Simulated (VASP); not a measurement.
```yaml
crystal:
  lattice:
    - [0.00000, 2.95198, 2.95198]
    - [2.95198, 0.00000, 2.95198]
    - [2.95198, 2.95198, 0.00000]
  atoms:
    - { symbol: In, position: [0.98822, 0.98337, 0.00380] }
    - { symbol: P, position: [0.26178, 0.26663, 0.24620] }
```

Method: PBE GGA, VASP's PBE PAW potentials (set 64) (plane waves; VASP). Numerical set-up: 300 eV cut-off, 8×8×8 Γ-centred mesh, Fermi-Dirac smearing of 0.020 eV, potentials In_d P.

At this cut-off the stress carries a Pulay error, which pulls relaxed volumes low.

Problem. What does the run give for the energy per atom (σ→0), pressure?

Solution. 
The energy per atom (σ→0) is -4.135 eV/atom and the pressure comes out as 2.15 GPa.

The absolute energy has meaning only against runs of the same code, potentials and settings.

The structure comes from a computed database's InP entry; how it stands against other phases isn't given here. The cell was not relaxed at this level, atoms are displaced from their ideal sites.
